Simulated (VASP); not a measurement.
OSZICAR of a VASP run on K$_{2}$S (antifluorite):

OSZICAR:
```
       N       E                     dE             d eps       ncg     rms          rms(c)
DAV:   1     0.170616864981E+03    0.17062E+03   -0.11200E+04   512   0.130E+03
DAV:   2     0.223604149463E+01   -0.16838E+03   -0.16441E+03   576   0.382E+02
DAV:   3    -0.113060985066E+02   -0.13542E+02   -0.13522E+02   960   0.809E+01
DAV:   4    -0.116303546677E+02   -0.32426E+00   -0.32417E+00   728   0.117E+01
DAV:   5    -0.116408454383E+02   -0.10491E-01   -0.10491E-01   872   0.147E+00    0.764E+00
DAV:   6    -0.103332032578E+02    0.13076E+01   -0.39169E+00   544   0.977E+00    0.649E+00
DAV:   7    -0.102407627451E+02    0.92441E-01   -0.11169E+00   704   0.454E+00    0.511E+00
DAV:   8    -0.102462649685E+02   -0.55022E-02   -0.36187E-01   552   0.330E+00    0.131E+00
DAV:   9    -0.102258338596E+02    0.20431E-01   -0.12185E-01   600   0.152E+00    0.346E-01
DAV:  10    -0.102269979335E+02   -0.11641E-02   -0.61439E-03   704   0.440E-01    0.162E-01
DAV:  11    -0.102270201112E+02   -0.22178E-04   -0.80306E-05   744   0.535E-02    0.154E-01
DAV:  12    -0.102270344248E+02   -0.14314E-04   -0.11786E-04   600   0.102E-01    0.262E-02
DAV:  13    -0.102270346525E+02   -0.22773E-06   -0.15349E-05   848   0.244E-02    0.185E-02
DAV:  14    -0.102270344149E+02    0.23760E-06   -0.38625E-06   688   0.206E-02
   1 F= -.52198542E+01 E0= -.52198542E+01  d E =-.521985E+01
       N       E                     dE             d eps       ncg     rms          rms(c)
DAV:   1    -0.119737315827E+02   -0.17467E+01   -0.59623E+01   680   0.858E+01    0.121E+01
DAV:   2    -0.101856987703E+02    0.17880E+01   -0.50333E+00   632   0.237E+01    0.399E+00
DAV:   3    -0.972360479744E+01    0.46209E+00   -0.14914E+00   848   0.114E+01    0.285E+00
DAV:   4    -0.973811440229E+01   -0.14510E-01   -0.18650E-01   832   0.196E+00    0.169E+00
DAV:   5    -0.975121623822E+01   -0.13102E-01   -0.26204E-02   872   0.778E-01    0.589E-01
DAV:   6    -0.975406810297E+01   -0.28519E-02   -0.41210E-03   904   0.230E-01    0.237E-01
DAV:   7    -0.975442806739E+01   -0.35996E-03   -0.15009E-03   968   0.261E-01    0.813E-02
DAV:   8    -0.975439193104E+01    0.36136E-04   -0.11076E-04   896   0.544E-02    0.246E-02
DAV:   9    -0.975439025643E+01    0.16746E-05   -0.25712E-05   896   0.291E-02    0.530E-03
DAV:  10    -0.975439033741E+01   -0.80980E-07   -0.16531E-06   480   0.860E-03
   2 F= -.53299598E+01 E0= -.53299598E+01  d E =-.110106E+00
       N       E                     dE             d eps       ncg     rms          rms(c)
DAV:   1    -0.100022118770E+02   -0.24782E+00   -0.30063E+00   624   0.197E+01    0.257E+00
DAV:   2    -0.992153890441E+01    0.80673E-01   -0.28955E-01   752   0.526E+00    0.108E+00
DAV:   3    -0.989428379733E+01    0.27255E-01   -0.74161E-02   912   0.249E+00    0.990E-01
DAV:   4    -0.989503696136E+01   -0.75316E-03   -0.59954E-03   760   0.404E-01    0.387E-01
DAV:   5    -0.989519678013E+01   -0.15982E-03   -0.71545E-03   968   0.516E-01    0.110E-01
DAV:   6    -0.989516373116E+01    0.33049E-04   -0.12858E-04   648   0.812E-02    0.862E-02
DAV:   7    -0.989515190355E+01    0.11828E-04   -0.28011E-05   912   0.451E-02    0.435E-02
DAV:   8    -0.989514458598E+01    0.73176E-05   -0.25473E-05   928   0.322E-02    0.888E-03
DAV:   9    -0.989514448506E+01    0.10092E-06   -0.24644E-07   384   0.398E-03
   3 F= -.53420432E+01 E0= -.53420432E+01  d E =-.122189E+00
```

Problem. Which electronic solver shows in the log?

Solution. It is blocked Davidson (ALGO = Normal, or the opening steps of other solvers). The INCAR had ALGO = Normal.

Problem. Can the final energy be trusted as converged?

Solution. The run converged. It stopped with EDIFF = 1E-6, NELM = 100, NSW = 40 and EDIFFG = -0.02 after 3 ionic steps (LDA (Ceperley-Alder, Perdew-Zunger), plane waves, VASP's LDA PAW potentials (set 64)). Energy and stress use the plane-wave basis of the starting cell.

The compound is K2S in the antifluorite structure. This run relaxes it under an external pressure of 10 GPa. Symmetry was kept, so distortions that lower it aren't found.
